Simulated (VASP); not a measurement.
# YBe (Fm-3m) in VASP: single point with PBE

Aim: the single point of YBe with PBE.

Program: VASP 6.6.1. These are calculated values, not measurements. Logs are shortened: lines on timing, memory, paths and dates and some standing lists are left out, and cuts for length are marked.

### 1 The structure

The structure is cubic, space group Fm-3m (No. 225). Conventional cell: a = 5.142 Å, b = 5.142 Å, c = 5.142 Å, α = 90.00°, β = 90.00°, γ = 90.00°. Be (site symmetry m-3m) is surrounded by 6 Y at 2.57 Å. Y (site symmetry m-3m) is surrounded by 6 Be at 2.57 Å.

The cell was built by a generator and needn't be a form met in nature.

### 2 Single point, PBE

The input, INCAR:

```
SYSTEM = YBe
PREC = Accurate ; ENCUT = 520
EDIFF = 1E-6 ; ISMEAR = 0
SIGMA = 0.0636 ; LREAL = .FALSE.
LASPH = .TRUE. ; NELM = 60
ALGO = Normal ; ISIF = 2
LWAVE = .FALSE. ; LCHARG = .TRUE.
GGA = PE ; LELF = .TRUE.
LVHAR = .TRUE. ; NBANDS = 14
```

The input, KPOINTS:

```
Automatic mesh
0
G
  11 11 11
  0 0 0
```

The input, POSCAR:

```
YBe
1.0
    0.0000000000      2.5709130000      2.5709130000
    2.5709130000      0.0000000000      2.5709130000
    2.5709130000      2.5709130000      0.0000000000
Be Y
1 1
Direct
    0.5000000000      0.5000000000      0.5000000000
    0.0000000000      0.0000000000      0.0000000000
```

Potentials or basis: VASP PAW PBE potentials, release 64 (Be, Y_sv).

Command:

```sh
$ cat potpaw_PBE.64/Be/POTCAR potpaw_PBE.64/Y_sv/POTCAR > POTCAR
$ mpirun -np 1 vasp_std > vasp.out
```

OUTCAR:

```text
SYSTEM = YBe
   PREC = Accurate
   ENCUT = 520
   EDIFF = 1E-6
   ISMEAR = 0
   LREAL = .FALSE.
   LASPH = .TRUE.
   NELM = 60
   ISIF = 2
   GGA = PE

 ion  position               nearest neighbor table
   1  0.500  0.500  0.500-   2 2.57   2 2.57   2 2.57   2 2.57   2 2.57   2 2.57
   2  0.000  0.000  0.000-   1 2.57   1 2.57   1 2.57   1 2.57   1 2.57   1 2.57

  LATTYP: Found a face centered cubic cell.
 ALAT       =     5.1418260000

  Lattice vectors:

 A1 = (   0.0000000000,   2.5709130000,   2.5709130000)
 A2 = (   2.5709130000,   0.0000000000,   2.5709130000)
 A3 = (   2.5709130000,   2.5709130000,   0.0000000000)

Analysis of symmetry for initial positions (statically):
=====================================================================
 Subroutine PRICEL returns:
 Original cell was already a primitive cell.

 Routine SETGRP: Setting up the symmetry group for a
 face centered cubic supercell.

 Subroutine GETGRP returns: Found 48 space group operations
 (whereof 48 operations were pure point group operations)
 out of a pool of 48 trial point group operations.

The static configuration has the point symmetry O_h .

Analysis of symmetry for dynamics (positions and initial velocities):
=====================================================================
 Subroutine PRICEL returns:
 Original cell was already a primitive cell.

 Routine SETGRP: Setting up the symmetry group for a
 face centered cubic supercell.

 Subroutine GETGRP returns: Found 48 space group operations
 (whereof 48 operations were pure point group operations)
 out of a pool of 48 trial point group operations.

The dynamic configuration has the point symmetry O_h .

 Subroutine INISYM returns: Found 48 space group operations
 (whereof 48 operations are pure point group operations),
 and found     1 'primitive' translations

----------------------------------------------------------------------------------------

                                     Primitive cell

  volume of cell :      33.9854

  direct lattice vectors                    reciprocal lattice vectors
     0.000000000  2.570913000  2.570913000    -0.194483438  0.194483438  0.194483438
     2.570913000  0.000000000  2.570913000     0.194483438 -0.194483438  0.194483438
     2.570913000  2.570913000  0.000000000     0.194483438  0.194483438 -0.194483438

  length of vectors
     3.635820032  3.635820032  3.635820032     0.336855196  0.336855196  0.336855196

  position of ions in fractional coordinates (direct lattice)
     0.500000000  0.500000000  0.500000000
     0.000000000  0.000000000  0.000000000

  ion indices of the primitive-cell ions
   primitive index   ion index
[... 82 lines left out ...]
   POTIM  = 0.5000    time-step for ionic-motion
   TEBEG  =    0.0;   TEEND  =   0.0 temperature during run
   PSTRESS=    0.0 pullay stress
   NELECT =      13.0000    total number of electrons
   NUPDOWN=      -1.0000    fix difference up-down
   EMIN   =  10.00;   EMAX   =-10.00  energy-range for DOS
   EFERMI =   0.00;   METHOD = LEGACY
   ISMEAR =     0;   SIGMA  =   0.06  broadening in eV -4-tet -1-fermi 0-gaus
   EFERMI_NEDOS =   21; number of points for ismear=-14 and -15
   IALGO  =     38    algorithm
   IMIX   =      4    mixing-type and parameters
     AMIX     =   0.40;   BMIX     =  1.00
     AMIX_MAG =   1.60;   BMIX_MAG =  1.00
  volume/ion in A,a.u.               =      16.99       114.67
  Fermi-wavevector in a.u.,A,eV,Ry     =   1.188389  2.245729 19.215074  1.412268
  Thomas-Fermi vector in A             =   2.324519
   LORBIT       =      0    0 simple, 1 ext, 2 COOP (PROOUT), +10 PAW based schemes
   GGA     = PE    functional components
   LHFCALC =     F    Hartree Fock is set to
   AEXX    =    0.0000 exact exchange contribution
   IVDW    =     0    specifies the selected vdW correction
   LEPSILON=     F    determine dielectric tensor
   LRPA    =     F    only Hartree local field effects (RPA)
 non-spin polarized calculation
 Gauss-broadening in eV      SIGMA  =   0.06
  energy-cutoff  :      520.00
  volume of cell :       33.99
 maximum number of plane-waves:       941
   NGX = 13   NGY = 13   NGZ = 13

 number of electron      13.0000001 magnetization

 Free energy of the ion-electron system (eV)
  ---------------------------------------------------
  ext. energy  EPLUGINS =         0.00000000
  ---------------------------------------------------
  free energy    TOTEN  =        -8.40673241 eV

  energy without entropy =       -8.39995469  energy(sigma->0) =       -8.40334355

 E-fermi :   4.0012     XC(G=0): -10.4605

 val. band max:        4.0005184727   @ k =  -0.4545   0.0909   0.0000
 cond. band min:       4.0213567232   @ k =   0.4545   0.0909   0.0000
 fundamental gap:      0.0208382506
 Fermi energy:         4.0011899408

 k-point     1 :       0.0000    0.0000    0.0000
  band No.  band energies     occupation
      1     -37.1039      2.00000
      2     -16.9587      2.00000
      3     -16.9587      2.00000
      4     -16.9587      2.00000
      5      -2.0390      2.00000
      6       6.3124      0.00000
      7       6.3124      0.00000
      8       6.3124      0.00000
      9       7.8992      0.00000
     10       7.8992      0.00000
     11       8.8521      0.00000
     12       8.8521      0.00000
     13       8.8521      0.00000
     14      13.3061      0.00000
[... 377 lines left out ...]
      1     -37.0621      2.00000
      2     -17.2967      2.00000
      3     -17.0997      2.00000
      4     -16.9873      2.00000
      5      -0.2984      2.00000
      6       4.1065      0.01921
      7       4.2999      0.00000
      8       4.7431      0.00000
      9       7.3705      0.00000
     10       9.1604      0.00000
     11      10.4590      0.00000
     12      11.6681      0.00000
     13      15.0380      0.00000
     14      15.3887      0.00000

 [... further k-points ...]
[... 5 lines left out ...]
  --------------------------------------------------------------------------------------
  -------------------------------------------------------------------------------------
  Total        6.1853015      6.1853015      6.1853015      0.0000000     -0.0000000     -0.0000000
  in kB      291.5944932    291.5944932    291.5944932      0.0000000     -0.0000000     -0.0000000
  external PRESSURE =     291.5944932 kB  Pullay stress =       0.0000000 kB

 VOLUME and BASIS-vectors are now :
 -----------------------------------------------------------------------------
  energy-cutoff  :      520.00
  volume of cell :       33.99
      direct lattice vectors                 reciprocal lattice vectors
     0.000000000  2.570913000  2.570913000    -0.194483438  0.194483438  0.194483438
     2.570913000  0.000000000  2.570913000     0.194483438 -0.194483438  0.194483438
     2.570913000  2.570913000  0.000000000     0.194483438  0.194483438 -0.194483438

 POSITION                                       TOTAL-FORCE (eV/Angst)
 -----------------------------------------------------------------------------------
      2.57091      2.57091      2.57091         0.000000      0.000000      0.000000
      0.00000      0.00000      0.00000         0.000000      0.000000     -0.000000
 -----------------------------------------------------------------------------------
    total drift:                               -0.000000     -0.000000      0.000000

  FREE ENERGIE OF THE ION-ELECTRON SYSTEM (eV)
  ---------------------------------------------------
  free  energy   TOTEN  =        -8.4067324106 eV

  energy  without entropy=       -8.3999546868  energy(sigma->0) =       -8.40334355
```

OSZICAR:

```text
N       E                     dE             d eps       ncg     rms          rms(c)
DAV:   1     0.317808595261E+02    0.31781E+02   -0.62131E+03  1568   0.846E+02
DAV:   2    -0.727075381616E+01   -0.39052E+02   -0.37582E+02  2012   0.181E+02
DAV:   3    -0.887425701212E+01   -0.16035E+01   -0.15858E+01  2276   0.251E+01
DAV:   4    -0.892502619487E+01   -0.50769E-01   -0.50737E-01  1824   0.449E+00
DAV:   5    -0.892654803504E+01   -0.15218E-02   -0.15218E-02  2292   0.612E-01    0.438E+01
DAV:   6    -0.846254445613E+01    0.46400E+00   -0.53000E-01  2040   0.470E+00    0.284E+01
DAV:   7    -0.843242147801E+01    0.30123E-01   -0.63893E-01  2170   0.503E+00    0.215E+00
DAV:   8    -0.840636359623E+01    0.26058E-01   -0.10502E-01  1802   0.236E+00    0.447E-01
DAV:   9    -0.840680364914E+01   -0.44005E-03   -0.52627E-03  2026   0.567E-01    0.259E-01
DAV:  10    -0.840672980943E+01    0.73840E-04   -0.24767E-04  1802   0.122E-01    0.931E-02
DAV:  11    -0.840673254766E+01   -0.27382E-05   -0.42479E-05  1772   0.557E-02    0.257E-02
DAV:  12    -0.840673241059E+01    0.13707E-06   -0.25395E-06  1856   0.131E-02
   1 F= -.84067324E+01 E0= -.84033435E+01  d E =-.677772E-02
```

Run time: 32 s. Hardware: 1 thread of Intel Xeon Platinum 8488C (Sapphire Rapids), shared host; peak memory 0.19 GiB.

What came out:

| Item | Value |
| --- | --- |
| Free energy | -8.4067 eV |
| Pressure | 29.2 GPa |
| Band gap on the k mesh | none (metal or under the smearing width) |

Levels at points of the mesh, in eV from the Fermi level:
```tsv
k point	band 3	band 4	band 5	band 6	band 7	band 8	band 9	band 10	band 11	band 12
(0.00, 0.00, 0.00)	-20.96	-20.96	-6.04	2.31	2.31	2.31	3.90	3.90	4.85	4.85
```

Caveat: the pressure on the cell as given is tens of GPa.
